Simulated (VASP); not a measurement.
# CdHgPtF6 (a cell with a defect) in VASP: single point with PBE

Aim: the single point of CdHgPtF6 (a cell with a defect) with PBE.

All numbers are computed with VASP 6.6.1; they aren't measurements. Logs are shortened: lines on timing, memory, paths and dates and some standing lists are left out, and cuts for length are marked.

## Step 1: The crystal as given

The cell holds a defect, 9 atoms: a = 5.612 Å, b = 5.621 Å, c = 6.272 Å, α = 63.12°, β = 116.54°, γ = 120.10°.

The cell was built by a generator and needn't be a form met in nature.

## Step 2: Single point, PBE

INCAR

```
SYSTEM = CdHgPtF6
PREC = Accurate
ENCUT = 520
EDIFF = 1E-7
ISMEAR = 0
SIGMA = 0.1167
LREAL = .False.
LASPH = .True.
NELM = 100
ALGO = Fast
ISIF = 2
LWAVE = .False.
LCHARG = .False.
GGA = PE
NELECT = 77.0
NBANDS = 48
```

KPOINTS

```
Automatic mesh
0
Gamma
  4 4 4
  0.5 0 0.5
```

POSCAR

```
CdHgPtF6
1.0
    5.6119060000     -0.0077210000      0.0041060000
   -2.8126390000      4.8669260000      0.0125240000
   -2.8042710000      1.6409120000      5.3653820000
F Cd Pt Hg
6 1 1 1
Direct
    0.2553160000      0.0952350000      0.7948480000
    0.9171910000      0.3811860000      0.7751340000
    0.6303160000      0.7360880000      0.8035910000
    0.7551210000      0.9121210000      0.2112180000
    0.0847370000      0.6103500000      0.2132510000
    0.3610160000      0.2497420000      0.2054220000
    0.4986880000      0.5024180000      0.4965690000
    0.9927950000      0.9979930000      0.0018300000
    0.6788830000      0.3220810000      0.0742340000
```

Potentials or basis: VASP PAW PBE potentials, release 64 (F, Cd, Pt, Hg).

Started as:

```sh
cat potpaw_PBE.64/F/POTCAR potpaw_PBE.64/Cd/POTCAR potpaw_PBE.64/Pt/POTCAR potpaw_PBE.64/Hg/POTCAR > POTCAR
mpirun -np 1 vasp_std > vasp.out
```

OUTCAR:

```text
SYSTEM = CdHgPtF6
   PREC = Accurate
   ENCUT = 520
   EDIFF = 1E-7
   ISMEAR = 0
   LREAL = .False.
   LASPH = .True.
   NELM = 100
   ISIF = 2
   GGA = PE
   NELECT = 77.0

 ion  position               nearest neighbor table
   1  0.255  0.095  0.795-   8 2.10   9 2.37   7 2.42
   2  0.917  0.381  0.775-   8 2.11   7 2.43   9 2.58
   3  0.630  0.736  0.804-   8 2.06   9 2.24   7 2.45
   4  0.755  0.912  0.211-   8 2.02   9 2.26   7 2.41
   5  0.085  0.610  0.213-   9 2.09   8 2.16   7 2.38
   6  0.361  0.250  0.205-   8 2.06   9 2.08   7 2.44
   7  0.499  0.502  0.497-   5 2.38   4 2.41   1 2.42   2 2.43   6 2.44   3 2.45   9 3.10
   8  0.993  0.998  0.002-   4 2.02   3 2.06   6 2.06   1 2.10   2 2.11   5 2.16   9 3.19   9 3.24
                             9 3.36
   9  0.679  0.322  0.074-   6 2.08   5 2.09   3 2.24   4 2.26   1 2.37   2 2.58   7 3.10   8 3.19
                             8 3.24   8 3.36

  LATTYP: Found a triclinic cell.
 ALAT       =     9.7100544911
 B/A-ratio  =     1.0421776289
 C/A-ratio  =     1.4096658057
 COS(alpha) =     0.0005608262
 COS(beta)  =     0.5876469445
 COS(gamma) =     0.8020972361

  Lattice vectors:

 A1 = (   8.4111730000,   4.8514840000,   0.0207360000)
 A2 = (   8.4195410000,   1.6254700000,   5.3735940000)
 A3 = (   5.5951700000,   6.4443070000, -10.7016100000)

Analysis of symmetry for initial positions (statically):
=====================================================================
 Subroutine PRICEL returns:
 Original cell was already a primitive cell.

 Routine SETGRP: Setting up the symmetry group for a
 triclinic supercell.

 Subroutine GETGRP returns: Found  1 space group operations
 (whereof  1 operations were pure point group operations)
 out of a pool of  2 trial point group operations.

The static configuration has the point symmetry C_1 .

Analysis of symmetry for dynamics (positions and initial velocities):
=====================================================================
 Subroutine PRICEL returns:
 Original cell was already a primitive cell.

 Routine SETGRP: Setting up the symmetry group for a
 triclinic supercell.

 Subroutine GETGRP returns: Found  1 space group operations
 (whereof  1 operations were pure point group operations)
 out of a pool of  2 trial point group operations.

The dynamic configuration has the point symmetry C_1 .

 Subroutine INISYM returns: Found  1 space group operations
 (whereof  1 operations are pure point group operations),
 and found     1 'primitive' translations

----------------------------------------------------------------------------------------

                                     Primitive cell

  volume of cell :     146.3488

  direct lattice vectors                    reciprocal lattice vectors
     5.611906000 -0.007721000  0.004106000     0.178288958  0.102875917  0.061721650
    -2.812639000  4.866926000  0.012524000     0.000329102  0.205820231 -0.062774653
    -2.804271000  1.640912000  5.365382000    -0.000137209 -0.000559159  0.186479315

  length of vectors
     5.611912813  5.621215499  6.272467779     0.214895251  0.215180699  0.186480204

  position of ions in fractional coordinates (direct lattice)
     0.255316000  0.095235000  0.794848000
     0.917191000  0.381186000  0.775134000
     0.630316000  0.736088000  0.803591000
     0.755121000  0.912121000  0.211218000
     0.084737000  0.610350000  0.213251000
     0.361016000  0.249742000  0.205422000
     0.498688000  0.502418000  0.496569000
     0.992795000  0.997993000  0.001830000
     0.678883000  0.322081000  0.074234000

  ion indices of the primitive-cell ions
   primitive index   ion index
                 1           1
                 2           2
                 3           3
                 4           4
                 5           5
                 6           6
                 7           7
                 8           8
                 9           9

----------------------------------------------------------------------------------------

 KPOINTS: Automatic mesh

Automatic generation of k-mesh.
 Grid dimensions read from file:
 generate k-points for:    4    4    4

 Generating k-lattice:

  Cartesian coordinates                     Fractional coordinates (reciprocal lattice)
     0.044572240  0.025718979  0.015430412     0.250000000  0.000000000  0.000000000
     0.000082276  0.051455058 -0.015693663    -0.000000000  0.250000000  0.000000000
    -0.000034302 -0.000139790  0.046619829     0.000000000  0.000000000  0.250000000

  Length of vectors
     0.053723813  0.053795175  0.046620051

  Shift w.r.t. Gamma in fractional coordinates (k-lattice)
     0.500000000  0.000000000  0.500000000

 Subroutine IBZKPT returns following result:
 ===========================================

 Found     32 irreducible k-points:

 Following reciprocal coordinates:
            Coordinates               Weight
  0.125000 -0.000000  0.125000      2.000000
  0.375000 -0.000000  0.125000      2.000000
 -0.375000 -0.000000  0.125000      2.000000
 -0.125000  0.000000  0.125000      2.000000
  0.125000  0.250000  0.125000      2.000000
  0.375000  0.250000  0.125000      2.000000
[... 16 lines left out ...]
 -0.375000  0.250000  0.375000      2.000000
 -0.125000  0.250000  0.375000      2.000000
 [... further k-points ...]
   k-points           NKPTS =     32   k-points in BZ     NKDIM =     32   number of bands    NBANDS=     48
   number of dos      NEDOS =    301   number of ions     NIONS =      9
   total plane-waves  NPLWV =  84672
   dimension x,y,z NGX =    42 NGY =   42 NGZ =   48
   dimension x,y,z NGXF=    84 NGYF=   84 NGZF=   96
   ions per type =               6   1   1   1
   NGX,Y,Z   is equivalent  to a cutoff of  12.44, 12.42, 12.72 a.u.
   NGXF,Y,Z  is equivalent  to a cutoff of  24.88, 24.84, 25.44 a.u.
 SYSTEM =  CdHgPtF6
   PREC   = accura    normal or accurate (medium, high low for compatibility)
   ISTART =      0    job   : 0-new  1-cont  2-samecut
   ICHARG =      2    charge: 1-file 2-atom 10-const
   ISPIN  =      1    spin polarized calculation?
   LNONCOLLINEAR =      F non collinear calculations
   LSORBIT =      F    spin-orbit coupling
   LASPH  =      T    aspherical Exc in radial PAW
   ENCUT  =  520.0 eV  38.22 Ry    6.18 a.u.  10.43 10.45 11.66*2*pi/ulx,y,z
   NELM   =    100;   NELMIN=  2; NELMDL= -5     # of ELM steps
   EDIFF  = 0.1E-06   stopping-criterion for ELM
   LREAL  =      F    real-space projection
   EDIFFG = 0.1E-05   stopping-criterion for IOM
   NSW    =      0    number of steps for IOM
   IBRION =     -1    ionic relax: 0-MD 1-quasi-New 2-CG
   NFREE  =      0    steps in history (QN), initial steepest desc. (CG)
   ISIF   =      2    stress and relaxation
   ISYM   =      2    0-nonsym 1-usesym 2-fastsym
   POTIM  = 0.5000    time-step for ionic-motion
   TEBEG  =    0.0;   TEEND  =   0.0 temperature during run
   PSTRESS=    0.0 pullay stress
   NELECT =      77.0000    total number of electrons
   NUPDOWN=      -1.0000    fix difference up-down
   EMIN   =  10.00;   EMAX   =-10.00  energy-range for DOS
   EFERMI =   0.00;   METHOD = LEGACY
   ISMEAR =     0;   SIGMA  =   0.12  broadening in eV -4-tet -1-fermi 0-gaus
   EFERMI_NEDOS =   21; number of points for ismear=-14 and -15
   IALGO  =     68    algorithm
   IMIX   =      4    mixing-type and parameters
     AMIX     =   0.40;   BMIX     =  1.00
     AMIX_MAG =   1.60;   BMIX_MAG =  1.00
  volume/ion in A,a.u.               =      16.26       109.73
  Fermi-wavevector in a.u.,A,eV,Ry     =   1.321626  2.497512 23.765249  1.746697
  Thomas-Fermi vector in A             =   2.451367
   LORBIT       =      0    0 simple, 1 ext, 2 COOP (PROOUT), +10 PAW based schemes
   GGA     = PE    functional components
   LHFCALC =     F    Hartree Fock is set to
   AEXX    =    0.0000 exact exchange contribution
   IVDW    =     0    specifies the selected vdW correction
   LEPSILON=     F    determine dielectric tensor
   LRPA    =     F    only Hartree local field effects (RPA)
 non-spin polarized calculation
 RMM-DIIS sequential band-by-band and
 Gauss-broadening in eV      SIGMA  =   0.12
  energy-cutoff  :      520.00
  volume of cell :      146.35
 maximum number of plane-waves:      3954
 NGX is ok and might be reduce to    42
   NGX = 21   NGY = 21   NGZ = 23

 number of electron      77.0000004 magnetization

 Free energy of the ion-electron system (eV)
  ---------------------------------------------------
  ext. energy  EPLUGINS =         0.00000000
  ---------------------------------------------------
  free energy    TOTEN  =       -26.45344091 eV

  energy without entropy =      -26.40067622  energy(sigma->0) =      -26.42705857

 E-fermi :   2.2482     XC(G=0):  -9.3904

 val. band max:        2.2479455960   @ k =  -0.3750  -0.2500   0.3750
 cond. band min:       2.2701548680   @ k =  -0.1250   0.2500   0.1250
 fundamental gap:      0.0222092719
 Fermi energy:         2.2482217337

 k-point     1 :       0.1250   -0.0000    0.1250
  band No.  band energies     occupation
      1     -23.1884      2.00000
      2     -22.8430      2.00000
      3     -22.6701      2.00000
      4     -22.4083      2.00000
      5     -22.0655      2.00000
      6     -21.5077      2.00000
[... 40 lines left out ...]
     47       9.7081      0.00000
     48      10.0740      0.00000

 k-point     2 :       0.3750   -0.0000    0.1250
  band No.  band energies     occupation
      1     -23.1524      2.00000
      2     -22.8452      2.00000
      3     -22.6830      2.00000
      4     -22.4142      2.00000
      5     -22.0779      2.00000
      6     -21.5134      2.00000
[... 1114 lines left out ...]
 k-point    24 :      -0.1250    0.2500    0.3750
  band No.  band energies     occupation
      1     -23.1783      2.00000
      2     -22.8363      2.00000
      3     -22.6786      2.00000
      4     -22.4127      2.00000
      5     -22.0679      2.00000
      6     -21.5106      2.00000
[... 40 lines left out ...]
     47       9.7806      0.00000
     48      10.3072      0.00000

 [... further k-points ...]

------------------------ aborting loop because EDIFF is reached ----------------------------------------

  FORCE on cell =-STRESS in cart. coord.  units (eV):
  Direction    XX          YY          ZZ          XY          YZ          ZX
  --------------------------------------------------------------------------------------
  -------------------------------------------------------------------------------------
  Total       22.3266856     22.5064713     16.6050863      1.2988447     -0.0379305      0.3623579
  in kB      244.4251095    246.3933439    181.7869482     14.2193188     -0.4152500      3.9669735
  external PRESSURE =     224.2018005 kB  Pullay stress =       0.0000000 kB

 VOLUME and BASIS-vectors are now :
 -----------------------------------------------------------------------------
  energy-cutoff  :      520.00
  volume of cell :      146.35
      direct lattice vectors                 reciprocal lattice vectors
     5.611906000 -0.007721000  0.004106000     0.178288958  0.102875917  0.061721650
    -2.812639000  4.866926000  0.012524000     0.000329102  0.205820231 -0.062774653
    -2.804271000  1.640912000  5.365382000    -0.000137209 -0.000559159  0.186479315

 POSITION                                       TOTAL-FORCE (eV/Angst)
 -----------------------------------------------------------------------------------
     -1.06402      1.76581      4.26690         0.083670     -0.429412     -0.881188
      1.90137      3.12005      4.16743        -0.609495      0.687718     -0.998611
     -0.78656      4.89624      4.32338        -0.779248      0.267187     -1.766589
      1.07989      4.77999      1.14779        -0.717336     -0.951092      1.319022
     -1.83917      3.31980      1.15217         1.788200      1.151286      1.665994
      0.74749      1.54977      1.10678        -2.234036      0.724049      1.834983
     -0.00704      3.25621      2.67262         0.110269     -0.001447     -0.123482
      2.75935      4.85250      0.02639         0.812231      0.005701     -0.859835
      2.69576      1.68411      0.40512         1.545744     -1.453991     -0.190294
 -----------------------------------------------------------------------------------
    total drift:                                0.000951      0.000156      0.001396

  FREE ENERGIE OF THE ION-ELECTRON SYSTEM (eV)
  ---------------------------------------------------
  free  energy   TOTEN  =       -26.4534409118 eV

  energy  without entropy=      -26.4006762209  energy(sigma->0) =      -26.42705857
```

Run time: 2.4 min. Hardware: 1 thread of Intel Xeon 6975P-C (Granite Rapids), shared host; peak memory 0.41 GiB.

What came out:

```
Free energy            : -26.4534 eV
Largest force          : 2.980 eV/Å
Band gap on the k mesh : none (metal or under the smearing width)
```

Forces in eV/Å, atoms in the order of the input:
```
F    0.084 -0.429 -0.881
F   -0.609  0.688 -0.999
F   -0.779  0.267 -1.767
F   -0.717 -0.951  1.319
F    1.788  1.151  1.666
F   -2.234  0.724  1.835
Cd   0.110 -0.001 -0.123
Pt   0.812  0.006 -0.860
Hg   1.546 -1.454 -0.190
```

Caveat: the cell carries a net charge on a neutralising background, which shifts energy and pressure; the cell is charged against a uniform background, so pressure and absolute levels hang on convention; an odd number of electrons without spin polarisation forces a metal; a magnetic or distorted state may lie lower. Spin-orbit coupling is left out, which matters for the levels of Hg, Pt.
